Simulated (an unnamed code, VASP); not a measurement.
# InSe (In2Se2 3 layers, AA') in two plane-wave programs, part 2 of 2

One calculation is typed for both programs; each brings its own data sets. How far apart do they land? The cell is taken from a series of runs on this material, whose earlier steps may have relaxed, scaled, displaced or heated it; both programs get it as it stands.

VASP 6.6.1 and the unnamed code.

So far: The starting structure; VASP: single point, PBE with D3(BJ).

**3. The unnamed code: single point, PBE with D3(BJ)**

Level of this step: the unnamed code beside VASP: Kohn-Sham DFT, plane waves, PBE with D3(BJ) (unnamed code).

The unnamed code runs on its default PAW (the set named soft_2) files.

The same cell, functional, mesh and smearing now go to the unnamed code, which takes its cutoff from its data sets.

File input.yaml:

```yaml
crystal:
  lattice:
    - [4.0303618575, 0.0, 0.0]
    - [-2.0151809288, 3.4903957551, 0.0]
    - [0.0, 0.0, 40.1567447341]
  atoms:
    - { symbol: Se, position: [0.3333333333, 0.6666666667, 0.2241217524] }
    - { symbol: In, position: [0.0, 0.0, 0.2563123305] }
    - { symbol: In, position: [0.0, 0.0, 0.3258999957] }
    - { symbol: Se, position: [0.3333333333, 0.6666666667, 0.3579903956] }
    - { symbol: Se, position: [0.0, 0.0, 0.4331474847] }
    - { symbol: In, position: [0.3333333333, 0.6666666667, 0.4652160521] }
    - { symbol: In, position: [0.3333333333, 0.6666666667, 0.5347839479] }
    - { symbol: Se, position: [0.0, 0.0, 0.5668525153] }
    - { symbol: Se, position: [0.3333333333, 0.6666666667, 0.6420096044] }
    - { symbol: In, position: [0.0, 0.0, 0.6741000043] }
    - { symbol: In, position: [0.0, 0.0, 0.7436876695] }
    - { symbol: Se, position: [0.3333333333, 0.6666666667, 0.7758782476] }
kpoints:
  mp_grid: { grid: [12, 12, 1] }
  band_path:
    path: [[0, 0, 0], [0.5, 0, 0], [0.33333333, 0.33333333, 0], [0, 0, 0]]
    npoints: 16
hamiltonian:
  xc: pbe
  dispersion: d3bj
scf:
  occupations: { method: fermi_dirac, width: 0.02585 }
  convergence: { dr2_threshold: 1.0e-10 }
efield:
  axis: 3
  dipole_correction: true
  ramp_position: 0.97
  ramp_width: 0.06
  amplitude: 0
output:
  dos: { projected: true, e_range: [-6, 5] }
  write_potential: true
  write_density: true
  volumetric_format: npy
  elf: true
```

Command:

```sh
> dft run input.yaml --threads 4 --pin off --max-ram 16384MiB --backend cpu --events-out ev --progress --plain --runs-dir out
```

Numbers of over 12 decimals in the logs are rounded to 6 here.

What it wrote:

```text
Engine: dft, aarch64-unknown-linux-gnu
Pseudopotentials: kind: paw
Pseudopotential: Se, paw, valence charge 16, recommended cutoff 420 eV (normal), Se.paw
Pseudopotential: In, paw, valence charge 13, recommended cutoff 420 eV (normal), In.paw
Functional definition: PBE
  parameter kappa = 0.804
  parameter beta = 0.066725
  exchange = pbe_x(kappa = kappa, mu = beta*pi^2/3)
  correlation = pbe_c(beta = beta)
Crystal: 12 atoms, lattice volume = 564.907 Å³
Basis set: ecut = 420 eV, 11067 PW (Γ)
Bands: 105, of which v1, the nominal top of the filled ones, is band 87 counted from 1 (86 counted from 0)
Symmetry: 6 space group operations
k-points: 19 of 144 (time reversal used)
Non-local potential: Se, projectors of the file, l = 0: 2, l = 1: 2, l = 2: 3, l = 3: 1
Non-local potential: In, projectors of the file, l = 0: 2, l = 1: 2, l = 2: 2, l = 3: 2
PAW form: soft (Blöchl's): semilocal exchange-correlation on the pseudo side does not see the compensation charge
PAW one-centre angular grid: Se, 590 points (default); XC on 64 Gauss nodes
PAW one-centre angular grid: In, 590 points (default); XC on 64 Gauss nodes
Initial density: superposition of atomic densities (neutral atoms: chi_scale 0, normalization atom), corrected by the library's trained network
Initial wavefunctions: pseudopotential atomic-orbital guess
Functional: x = pbe(κ = 0.804, μ = 0.219515), c = pbe(β = 0.066725)
SCF iter   1: F=—  HF=-66410.969152 eV  |F-HF|=—  |Δ(HF+E_count)|=         —  Δρ=1.59e-3  dr2=8.58e-2  ethr=1.77e-3  p=0.000 e·Å  D=1.60e-13 V/Å  ΔV_dip=-0.00 eV  dr2_dipole=1.88e-7  V_vac-E_F(+/−)=5.24/5.24 eV  ⟨swp⟩=6.6  Hψ=8229  notcnv=0  defer=25
efield: sawtooth ramp at fractional position 0.9700 (set: `efield.ramp_position`, or a place that a band, a saddle search or an elastic batch's reference lends), width 0.0600; the density the first Hamiltonian is built on has a dipole p = 0.000 e·Å; the dipole correction subtracts the counter field D = 1.60e-13 V/Å, which shifts the + side's vacuum level by -0.00 eV against the − side's; the planar-averaged density in the ramp window peaks in size at 2.1e-5 e/Å³
preconditioner: auto → Resta (q_TF=auto, 2.242 Å⁻¹)  ε∞=2.4  [insulator: Δε(μ)=0.850 eV  Ē_g=13.877 eV  σ=0.026 eV  W_gap=1.00  n_scr=130 (ndim 8)  ℏωp=16.7 eV  f_vac=0.390  D(μ)=0.00/eV (n_scr^D=0)  ε∞_Penn≈2.4  vacuum switching on, ρ_ref=1.4e-2 e/Å³]
SCF iter   2: F=—  HF=-66410.969734 eV  |F-HF|=—  |Δ(HF+E_count)|=   5.82e-4  Δρ=1.17e-3  dr2=1.05e-1  ethr=4.93e-5  p=0.000 e·Å  D=7.56e-5 V/Å  ΔV_dip=-0.00 eV  dr2_dipole=1.10e-6  V_vac-E_F(+/−)=4.87/4.87 eV  ⟨swp⟩=2.4  Hψ=2846  notcnv=0  defer=222
SCF iter   3: F=—  HF=-66410.960205 eV  |F-HF|=—  |Δ(HF+E_count)|=   9.53e-3  Δρ=4.20e-4  dr2=4.56e-3  ethr=4.93e-5  p=-0.000 e·Å  D=-1.71e-5 V/Å  ΔV_dip=0.00 eV  dr2_dipole=9.41e-8  V_vac-E_F(+/−)=5.11/5.11 eV  ⟨swp⟩=2.1  Hψ=2144  notcnv=0  defer=222
SCF iter   4: F=—  HF=-66410.960111 eV  |F-HF|=—  |Δ(HF+E_count)|=   9.38e-5  Δρ=2.12e-4  dr2=2.97e-4  ethr=2.62e-6  p=0.000 e·Å  D=1.58e-5 V/Å  ΔV_dip=-0.00 eV  dr2_dipole=4.69e-8  V_vac-E_F(+/−)=5.08/5.08 eV  ⟨swp⟩=1.8  Hψ=2060  notcnv=0  defer=222
SCF iter   5: F=—  HF=-66410.960286 eV  |F-HF|=—  |Δ(HF+E_count)|=   1.75e-4  Δρ=5.82e-5  dr2=1.95e-5  ethr=1.70e-7  p=-0.000 e·Å  D=-3.58e-5 V/Å  ΔV_dip=0.00 eV  dr2_dipole=2.73e-7  V_vac-E_F(+/−)=5.08/5.08 eV  ⟨swp⟩=2.0  Hψ=2396  notcnv=0  defer=222
SCF iter   6: F=—  HF=-66410.960314 eV  |F-HF|=—  |Δ(HF+E_count)|=   2.85e-5  Δρ=1.70e-5  dr2=7.32e-6  ethr=1.12e-8  p=0.001 e·Å  D=1.67e-4 V/Å  ΔV_dip=-0.01 eV  dr2_dipole=6.10e-6  V_vac-E_F(+/−)=5.07/5.08 eV  ⟨swp⟩=2.0  Hψ=3010  notcnv=0  defer=222
SCF iter   7: F=—  HF=-66410.960369 eV  |F-HF|=—  |Δ(HF+E_count)|=   5.43e-5  Δρ=1.34e-5  dr2=7.76e-6  ethr=4.20e-9  p=-0.001 e·Å  D=-1.86e-4 V/Å  ΔV_dip=0.01 eV  dr2_dipole=7.58e-6  V_vac-E_F(+/−)=5.08/5.07 eV  ⟨swp⟩=2.0  Hψ=2253  notcnv=0  defer=222
SCF iter   8: F=—  HF=-66410.960368 eV  |F-HF|=—  |Δ(HF+E_count)|=   8.00e-7  Δρ=5.59e-6  dr2=8.14e-7  ethr=4.20e-9  p=-0.000 e·Å  D=-5.76e-5 V/Å  ΔV_dip=0.00 eV  dr2_dipole=7.33e-7  V_vac-E_F(+/−)=5.08/5.07 eV  ⟨swp⟩=1.9  Hψ=1922  notcnv=0  defer=222
SCF iter   9: F=—  HF=-66410.960368 eV  |F-HF|=—  |Δ(HF+E_count)|=   8.61e-8  Δρ=1.88e-6  dr2=1.20e-7  ethr=4.68e-10  p=-0.000 e·Å  D=-1.08e-5 V/Å  ΔV_dip=0.00 eV  dr2_dipole=2.84e-8  V_vac-E_F(+/−)=5.08/5.08 eV  ⟨swp⟩=2.0  Hψ=2162  notcnv=0  defer=222
SCF iter  10: F=—  HF=-66410.960368 eV  |F-HF|=—  |Δ(HF+E_count)|=   1.64e-8  Δρ=1.11e-6  dr2=5.24e-8  ethr=6.88e-11  p=-0.000 e·Å  D=-4.40e-6 V/Å  ΔV_dip=0.00 eV  dr2_dipole=3.40e-9  V_vac-E_F(+/−)=5.08/5.08 eV  ⟨swp⟩=2.0  Hψ=2118  notcnv=0  defer=222
SCF iter  11: F=—  HF=-66410.960368 eV  |F-HF|=—  |Δ(HF+E_count)|=  7.28e-11  Δρ=4.33e-7  dr2=1.85e-9  ethr=3.01e-11  p=-0.000 e·Å  D=-4.01e-7 V/Å  ΔV_dip=0.00 eV  dr2_dipole=2.78e-11  V_vac-E_F(+/−)=5.08/5.08 eV  ⟨swp⟩=1.9  Hψ=2005  notcnv=0  defer=222
SCF iter  12: F=—  HF=-66410.960368 eV  |F-HF|=—  |Δ(HF+E_count)|=   1.44e-9  Δρ=2.20e-7  dr2=1.28e-9  ethr=1.06e-12  p=-0.000 e·Å  D=-6.11e-8 V/Å  ΔV_dip=0.00 eV  dr2_dipole=5.86e-13  V_vac-E_F(+/−)=5.08/5.08 eV  ⟨swp⟩=2.0  Hψ=2850  notcnv=0  defer=222
SCF iter  13: F=—  HF=-66410.960368 eV  |F-HF|=—  |Δ(HF+E_count)|=  2.04e-10  Δρ=1.08e-7  dr2=1.45e-10  ethr=1.00e-12  p=-0.000 e·Å  D=-2.56e-8 V/Å  ΔV_dip=0.00 eV  dr2_dipole=6.05e-14  V_vac-E_F(+/−)=5.08/5.08 eV  ⟨swp⟩=2.0  Hψ=2061  notcnv=0  defer=222
SCF iter  14: F=-66410.960368 eV  HF=-66410.960368 eV  |F-HF|=8.73e-11  |Δ(HF+E_count)|=  8.73e-11  Δρ=5.25e-8  dr2=1.37e-11  ethr=1.00e-12  p=0.000 e·Å  D=2.29e-8 V/Å  ΔV_dip=-0.00 eV  dr2_dipole=1.16e-13  V_vac-E_F(+/−)=5.08/5.08 eV  ⟨swp⟩=10.9  Hψ=6455  notcnv=0
SCF 1 converged in 14 iterations: F = -66410.960368 eV  dr2 = 1.37e-11
  greatest PAW one-centre occupation: 1.000 electrons in one spin orbital (limit 2), on the Se atom at site 4 (counted from 0), in its partial waves of l = 2
NSCF: frozen V_eff on 49 k-points
efield: sawtooth ramp at fractional position 0.9700 (kept from the solve that this one continues, or follows in the run), width 0.0600; the density the first Hamiltonian is built on has a dipole p = 0.000 e·Å; the dipole correction subtracts the counter field D = 2.29e-8 V/Å, which shifts the + side's vacuum level by -0.00 eV against the − side's; the planar-averaged density in the ramp window peaks in size at 1.8e-5 e/Å³
WARN: The output density's exchange-correlation potential varies sharply where the density is thin. Do not read a vacuum level from v_tot or v_xc, or from such a field of the output density. On a cell that repeats whose density bears no net charge and no dipole along the vacuum's axis use v_es (v_loc + v_h of the components); under efield.dipole_correction with no amplitude use v_es + v_field, which holds any externa [...]
SCF converged after 14 iterations
Free energy (F): -66410.960368 eV
Harris-Foulkes:  -66410.960368 eV  (|F-HF|=8.73e-11)
Internal energy: -66410.960368 eV  (E = F + TS)
E sigma→0 (E₀):  -66410.960368 eV
Fermi energy:    2.697216 eV
Dipole field:    D = -0.000000 V/Å  (p = -0.000001 e·Å, saw-weighted, corrected)
Work function:   Φ+ = 5.0754 eV   Φ− = 5.0754 eV
Levels:          The Fermi level and band energies are counted from a zero that moves with the ramp; work functions are not
--- Per-component energies (eV) ---
  E_band       = -3557.578382
  E_kinetic    = 2166.519679
  E_local      = -210319.925932  (includes V_loc(G=0)·N_el)
  E_nonlocal   = -1371.166986
  E_hartree    = 103828.660752
  E_xc         = -1915.422985
  E_vxc        = -1182.455854  (∫ρ·V_xc dr)
  E_paw        = -36398.219682  (= ΣΔE_a)
  E_vpaw       = -507.867831  (= ΣTr[D̂ρ^β])
  E_aug_tail   = -0.003460  (compensation charges beyond the density's cutoff)
  E_efield     = 0.000000  (sawtooth field / dipole correction)
  E_vefield    = 0.000000  (∫n·V_field dr)
  E_ewald      = 77601.851833
  E_disp       = -3.253587  (pairwise vdW)
  E_smearing   = -0.000000  (= −TS)
  E_closure    = -0.000000  (closes the sum)
  Σ components = -66410.960368   (vs F -66410.960368, Δ=0.00e0)
--- Band table (eV; the first three rows and the last of 19) ---
  k-point 0: bands = [... 83 lower, 1.4251, 1.4251, 1.6539, 2.2014, 3.0913, 3.5949, 4.0528, 4.6354, ... 14 higher]
  k-point 1: bands = [... 83 lower, 1.3569, 1.4848, 1.8283, 2.2507, 3.5331, 3.8883, 4.2671, 4.9971, ... 14 higher]
  k-point 2: bands = [... 83 lower, 1.1764, 1.5695, 1.8717, 2.1625, 4.1749, 4.3382, 4.5383, 5.1765, ... 14 higher]
  k-point 18: bands = [... 83 lower, 0.4732, 0.7801, 0.8825, 0.9287, 4.1092, 4.3162, 4.5275, 4.8323, ... 14 higher]
```

Elapsed: 1.8 min, on 4 threads of Arm Neoverse V1, shared host; peak memory 2.9 GiB.

The column dr2 measures how far the density is from self-consistency, as an energy; F and HF (Harris–Foulkes) agree once it is small.

**4. Side by side**

Known differences besides the potentials themselves: the data sets hold 174 valence electrons in the unnamed code (on its default PAW (the set named soft_2) files) and 114 in VASP; the cutoff is 420 eV in the unnamed code and 400 eV in VASP. Total energies have different zeros and are not compared.

Compared:

```tsv
quantity	unnamed code	VASP	difference
gap on the k mesh (eV)	0.841	0.830	+0.011
```

A gap on the mesh is an upper bound, since the band edges may lie between its points. Where the cell holds vacuum, a pressure given here is an average over it and none of the material.

**5. Outcome**

```yaml
difference_in_gap_on_the_k_mesh_single_point_pbe_with_d3_bj: 0.011 eV
```

The difference in gap on the k mesh is 0.011 eV (single point, PBE with D3(BJ)), within the 0.08 eV picked in this series as the mark of a large difference. The data sets hold unlike numbers of valence electrons (174 in the unnamed code and 114 in VASP), so part of the differences may come from the potentials. Such differences can come from data sets, numerical settings and the points named under the comparisons, not from the functional's error against experiment.

[Lines on the potential files, build, host, timing and source positions are cut from VASP's logs without a mark.]

[Logs are printed without paths, hosts, clocks, repeated set-up lines and the standing remarks that a program may print on its own settings, such as how far it seeks lower states.]

[Hosts, paths, dates, database ids (printed as entryN), source tags and the programs' standing remarks are cut or masked in the printed files.]

[VASP runs that did not converge can be left out without a line of their own.]
